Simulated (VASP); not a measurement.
# Si (C2/m) in VASP: single point with PBE

Aim: the single point of Si with PBE.

Everything below comes from runs of VASP 6.6.1. Logs are shortened: lines on timing, memory, paths and dates and some standing lists are left out, and cuts for length are marked.

**1. The cell of the first run**

The structure is monoclinic, space group C2/m (No. 12). Conventional cell: a = 5.565 Å, b = 4.603 Å, c = 2.674 Å, α = 90.00°, β = 117.37°, γ = 90.00°. Si (site symmetry m) has 8 Si at 2.48 to 2.83 Å within 3.3 Å.

**2. Single point, PBE**

Contents of INCAR:

```
  PREC = Accurate
  ENCUT = 500
  EDIFF = 1E-6
  ISMEAR = 0
  SIGMA = 0.1
  LREAL = F
  LASPH = T
  NELM = 120
  ALGO = Normal
  ISIF = 2
  LWAVE = F
  LCHARG = F
  GGA = PE
  NBANDS = 11
  GGA_COMPAT = F
```

Contents of KPOINTS:

```
regular mesh
0
Gamma
  6 6 8
```

Contents of POSCAR:

```
Si
1.0
    2.7823468672     -2.3016072464     -0.0037418102
    2.7823468672      2.3016072464     -0.0037418102
   -1.2260421897      0.0000000000      2.3762769244
Si
2
Direct
    0.7507047053      0.7507047053      0.3093143858
    0.2492952947      0.2492952947      0.6906856142
```

Potentials or basis: VASP PAW PBE potentials, release 64 (Si).

On the command line:

```sh
$ cat potpaw_PBE.64/Si/POTCAR > POTCAR
$ mpirun -np 1 vasp_std > vasp.out
```

OUTCAR:

```text
PREC = Accurate
   ENCUT = 500
   EDIFF = 1E-6
   ISMEAR = 0
   LREAL = F
   LASPH = T
   NELM = 120
   ISIF = 2
   GGA = PE

 ion  position               nearest neighbor table
   1  0.751  0.751  0.309-   2 2.48   2 2.51   2 2.52   2 2.52   2 2.83   2 2.83
   2  0.249  0.249  0.691-   1 2.48   1 2.51   1 2.52   1 2.52   1 2.83   1 2.83

  LATTYP: Found a base centered monoclinic cell.
 ALAT       =     5.5646987665
 B/A-ratio  =     0.8272171929
 C/A-ratio  =     0.4805155625
 COS(beta)  =    -0.4597126264

  Lattice vectors:

 A1 = (   2.7823468672,  -2.3016072464,  -0.0037418102)
 A2 = (   2.7823468672,   2.3016072464,  -0.0037418102)
 A3 = (  -1.2260421897,   0.0000000000,   2.3762769244)

Analysis of symmetry for initial positions (statically):
=====================================================================
 Subroutine PRICEL returns:
 Original cell was already a primitive cell.

 Routine SETGRP: Setting up the symmetry group for a
 base centered monoclinic supercell.

 Subroutine GETGRP returns: Found  4 space group operations
 (whereof  4 operations were pure point group operations)
 out of a pool of  4 trial point group operations.

The static configuration has the point symmetry C_2h.

Analysis of symmetry for dynamics (positions and initial velocities):
=====================================================================
 Subroutine PRICEL returns:
 Original cell was already a primitive cell.

 Routine SETGRP: Setting up the symmetry group for a
 base centered monoclinic supercell.

 Subroutine GETGRP returns: Found  4 space group operations
 (whereof  4 operations were pure point group operations)
 out of a pool of  4 trial point group operations.

The dynamic configuration has the point symmetry C_2h.

 Subroutine INISYM returns: Found  4 space group operations
 (whereof  4 operations are pure point group operations),
 and found     1 'primitive' translations

----------------------------------------------------------------------------------------

                                     Primitive cell

  volume of cell :      30.4136

  direct lattice vectors                    reciprocal lattice vectors
     2.782346867 -2.301607246 -0.003741810     0.179829188 -0.217239497  0.092783029
     2.782346867  2.301607246 -0.003741810     0.179829188  0.217239497  0.092783029
    -1.226042190  0.000000000  2.376276924     0.000566337  0.000000000  0.421118575

  length of vectors
     3.610936722  3.610936722  2.673924358     0.296884196  0.296884196  0.421118956

  position of ions in fractional coordinates (direct lattice)
     0.750704705  0.750704705  0.309314386
     0.249295295  0.249295295  0.690685614

  ion indices of the primitive-cell ions
   primitive index   ion index
                 1           1
                 2           2

----------------------------------------------------------------------------------------

 KPOINTS: regular mesh

Automatic generation of k-mesh.
 Grid dimensions read from file:
 generate k-points for:    6    6    8

 Generating k-lattice:

  Cartesian coordinates                     Fractional coordinates (reciprocal lattice)
     0.029971531 -0.036206583  0.015463838     0.166666667 -0.000000000  0.000000000
     0.029971531  0.036206583  0.015463838    -0.000000000  0.166666667  0.000000000
     0.000070792  0.000000000  0.052639822     0.000000000  0.000000000  0.125000000

  Length of vectors
     0.049480699  0.049480699  0.052639870

  Shift w.r.t. Gamma in fractional coordinates (k-lattice)
     0.000000000  0.000000000  0.000000000

 Subroutine IBZKPT returns following result:
 ===========================================

 Found     89 irreducible k-points:

 Following reciprocal coordinates:
            Coordinates               Weight
  0.000000  0.000000  0.000000      1.000000
  0.166667 -0.000000 -0.000000      4.000000
  0.333333 -0.000000  0.000000      4.000000
  0.500000 -0.000000  0.000000      2.000000
  0.166667  0.166667 -0.000000      2.000000
  0.333333  0.166667  0.000000      4.000000
[... 16 lines left out ...]
 -0.333333  0.166667  0.125000      4.000000
 -0.166667  0.166667  0.125000      4.000000
 [... further k-points ...]
   k-points           NKPTS =     89   k-points in BZ     NKDIM =     89   number of bands    NBANDS=     11
   number of dos      NEDOS =    301   number of ions     NIONS =      2
   total plane-waves  NPLWV =  15680
   dimension x,y,z NGX =    28 NGY =   28 NGZ =   20
   dimension x,y,z NGXF=    56 NGYF=   56 NGZF=   40
   ions per type =               2
   NGX,Y,Z   is equivalent  to a cutoff of  12.89, 12.89, 12.43 a.u.
   NGXF,Y,Z  is equivalent  to a cutoff of  25.78, 25.78, 24.87 a.u.
 SYSTEM =  unknown system
   PREC   = accura    normal or accurate (medium, high low for compatibility)
   ISTART =      0    job   : 0-new  1-cont  2-samecut
   ICHARG =      2    charge: 1-file 2-atom 10-const
   ISPIN  =      1    spin polarized calculation?
   LNONCOLLINEAR =      F non collinear calculations
   LSORBIT =      F    spin-orbit coupling
   LASPH  =      T    aspherical Exc in radial PAW
   ENCUT  =  500.0 eV  36.75 Ry    6.06 a.u.   6.58  6.58  4.88*2*pi/ulx,y,z
   NELM   =    120;   NELMIN=  2; NELMDL= -5     # of ELM steps
   EDIFF  = 0.1E-05   stopping-criterion for ELM
   LREAL  =      F    real-space projection
   EDIFFG = 0.1E-04   stopping-criterion for IOM
   NSW    =      0    number of steps for IOM
   IBRION =     -1    ionic relax: 0-MD 1-quasi-New 2-CG
   NFREE  =      0    steps in history (QN), initial steepest desc. (CG)
   ISIF   =      2    stress and relaxation
   ISYM   =      2    0-nonsym 1-usesym 2-fastsym
   POTIM  = 0.5000    time-step for ionic-motion
   TEBEG  =    0.0;   TEEND  =   0.0 temperature during run
   PSTRESS=    0.0 pullay stress
   NELECT =       8.0000    total number of electrons
   NUPDOWN=      -1.0000    fix difference up-down
   EMIN   =  10.00;   EMAX   =-10.00  energy-range for DOS
   EFERMI =   0.00;   METHOD = LEGACY
   ISMEAR =     0;   SIGMA  =   0.10  broadening in eV -4-tet -1-fermi 0-gaus
   EFERMI_NEDOS =   21; number of points for ismear=-14 and -15
   IALGO  =     38    algorithm
   IMIX   =      4    mixing-type and parameters
     AMIX     =   0.40;   BMIX     =  1.00
     AMIX_MAG =   1.60;   BMIX_MAG =  1.00
  volume/ion in A,a.u.               =      15.21       102.62
  Fermi-wavevector in a.u.,A,eV,Ry     =   1.048936  1.982201 14.970024  1.100266
  Thomas-Fermi vector in A             =   2.183878
   LORBIT       =      0    0 simple, 1 ext, 2 COOP (PROOUT), +10 PAW based schemes
   GGA     = PE    functional components
   LHFCALC =     F    Hartree Fock is set to
   AEXX    =    0.0000 exact exchange contribution
   IVDW    =     0    specifies the selected vdW correction
   LEPSILON=     F    determine dielectric tensor
   LRPA    =     F    only Hartree local field effects (RPA)
 non-spin polarized calculation
 Gauss-broadening in eV      SIGMA  =   0.10
  energy-cutoff  :      500.00
  volume of cell :       30.41
 maximum number of plane-waves:       788
 NGX is ok and might be reduce to    28
   NGX = 13   NGY = 13   NGZ =  9

 number of electron       8.0000000 magnetization

 Free energy of the ion-electron system (eV)
  ---------------------------------------------------
  ext. energy  EPLUGINS =         0.00000000
  ---------------------------------------------------
  free energy    TOTEN  =       -10.27127780 eV

  energy without entropy =      -10.26769875  energy(sigma->0) =      -10.26948828

 E-fermi :   9.1471     XC(G=0): -10.9207

 val. band max:        9.1196624353   @ k =  -0.1667  -0.1667   0.2500
 cond. band min:       9.1664858081   @ k =  -0.1667  -0.1667   0.3750
 fundamental gap:      0.0468233728
 Fermi energy:         9.1471436626

 k-point     1 :       0.0000    0.0000    0.0000
  band No.  band energies     occupation
      1      -4.5864      2.00000
      2       6.4690      2.00000
      3       7.1669      2.00000
      4       7.3879      2.00000
      5      10.8623      0.00000
      6      16.6113      0.00000
      7      17.2279      0.00000
      8      17.9772      0.00000
      9      18.5607      0.00000
     10      19.1256      0.00000
     11      21.1638      0.00000

 k-point     2 :       0.1667   -0.0000   -0.0000
  band No.  band energies     occupation
      1      -4.2351      2.00000
      2       3.8652      2.00000
      3       7.1509      2.00000
      4       9.0538      1.81307
      5      13.0156      0.00000
      6      14.0216      0.00000
      7      16.8596      0.00000
      8      17.7273      0.00000
      9      18.0072      0.00000
     10      19.7975      0.00000
     11      20.6191      0.00000

 k-point     3 :       0.3333   -0.0000    0.0000
  band No.  band energies     occupation
      1      -3.1859      2.00000
      2       0.9258      2.00000
      3       7.9955      2.00000
      4      10.3881      0.00000
      5      11.4540      0.00000
      6      14.5404      0.00000
      7      16.8978      0.00000
      8      17.0089      0.00000
      9      17.3177      0.00000
     10      19.4103      0.00000
     11      20.2931      0.00000

 k-point     4 :       0.5000   -0.0000    0.0000
  band No.  band energies     occupation
      1      -1.4658      2.00000
      2      -1.4431      2.00000
      3       9.3976      0.00040
      4       9.4644      0.00001
      5      12.2048      0.00000
      6      12.2239      0.00000
      7      16.7054      0.00000
      8      16.8978      0.00000
      9      18.8588      0.00000
     10      18.9889      0.00000
     11      23.2879      0.00000
[... 239 lines left out ...]
 k-point    22 :       0.5000    0.1667    0.1250
  band No.  band energies     occupation
      1      -1.0162      2.00000
      2      -0.0381      2.00000
      3       5.1509      2.00000
      4       7.6619      2.00000
      5      11.2189      0.00000
      6      16.4588      0.00000
      7      16.8566      0.00000
      8      17.1966      0.00000
      9      20.3003      0.00000
     10      21.3368      0.00000
     11      23.1402      0.00000

 k-point    23 :      -0.3333    0.1667    0.1250
  band No.  band energies     occupation
      1      -2.5667      2.00000
      2       2.1709      2.00000
      3       4.2800      2.00000
      4      10.2451      0.00000
      5      12.0048      0.00000
      6      14.9605      0.00000
      7      16.3948      0.00000
      8      17.0828      0.00000
      9      18.4513      0.00000
     10      20.0737      0.00000
     11      20.8064      0.00000

 k-point    24 :      -0.1667    0.1667    0.1250
  band No.  band energies     occupation
      1      -3.4339      2.00000
      2       2.9413      2.00000
      3       6.0342      2.00000
      4      11.5538      0.00000
      5      12.6835      0.00000
      6      13.9507      0.00000
      7      14.6507      0.00000
      8      15.7614      0.00000
      9      16.6923      0.00000
     10      19.7093      0.00000
     11      21.0681      0.00000

 [... further k-points ...]
[... 5 lines left out ...]
  --------------------------------------------------------------------------------------
  -------------------------------------------------------------------------------------
  Total        0.0001915     -0.0590359      0.0141245      0.0000000      0.0000000      0.0397706
  in kB        0.0100897     -3.1099902      0.7440710      0.0000000      0.0000000      2.0951001
  external PRESSURE =      -0.7852765 kB  Pullay stress =       0.0000000 kB

 VOLUME and BASIS-vectors are now :
 -----------------------------------------------------------------------------
  energy-cutoff  :      500.00
  volume of cell :       30.41
      direct lattice vectors                 reciprocal lattice vectors
     2.782346867 -2.301607246 -0.003741810     0.179829188 -0.217239497  0.092783029
     2.782346867  2.301607246 -0.003741810     0.179829188  0.217239497  0.092783029
    -1.226042190  0.000000000  2.376276924     0.000566337  0.000000000  0.421118575

 POSITION                                       TOTAL-FORCE (eV/Angst)
 -----------------------------------------------------------------------------------
      3.79821      0.00000      0.72940         0.005556      0.000000     -0.003706
      0.54044      0.00000      1.63939        -0.005556      0.000000      0.003706
 -----------------------------------------------------------------------------------
    total drift:                               -0.000000     -0.000000     -0.000000

  FREE ENERGIE OF THE ION-ELECTRON SYSTEM (eV)
  ---------------------------------------------------
  free  energy   TOTEN  =       -10.2712778025 eV

  energy  without entropy=      -10.2676987488  energy(sigma->0) =      -10.26948828
```

Run time: 18 s. Hardware: 1 thread of AMD EPYC 7R43 (Zen 3), shared host; peak memory 0.11 GiB.

Results:

| Quantity | Value |
| --- | --- |
| Free energy | -10.2713 eV |
| Pressure | -0.1 GPa |
| Largest force | 0.007 eV/Å |
| Band gap on the k mesh | zero (band 4 reaches 11.80 eV, above the bottom of band 5 at 5.29 eV) |

Forces on the atoms (eV/Å):
```
Si   0.006  0.000 -0.004
Si  -0.006  0.000  0.004
```

Levels at points of the mesh, in eV from the Fermi level:
| k point | band 1 | band 2 | band 3 | band 4 | band 5 | band 6 | band 7 | band 8 |
| --- | --- | --- | --- | --- | --- | --- | --- | --- |
| (0.00, 0.00, 0.00) | -13.73 | -2.68 | -1.98 | -1.76 | 1.72 | 7.46 | 8.08 | 8.83 |
| (0.50, 0.00, 0.00) | -10.61 | -10.59 | 0.25 | 0.32 | 3.06 | 3.08 | 7.56 | 7.75 |
| (0.50, 0.50, 0.00) | -8.83 | -7.50 | -6.86 | -6.53 | 4.95 | 6.12 | 12.73 | 13.37 |
| (0.00, 0.00, 0.50) | -7.77 | -7.18 | -1.38 | -1.07 | -1.05 | 0.53 | 4.56 | 4.97 |
| (0.50, 0.00, 0.50) | -7.58 | -6.59 | -2.68 | -1.92 | -1.92 | 1.56 | 5.10 | 6.36 |
| (0.50, 0.50, 0.50) | -7.48 | -6.99 | -1.57 | -1.35 | -1.31 | 0.34 | 3.83 | 4.43 |
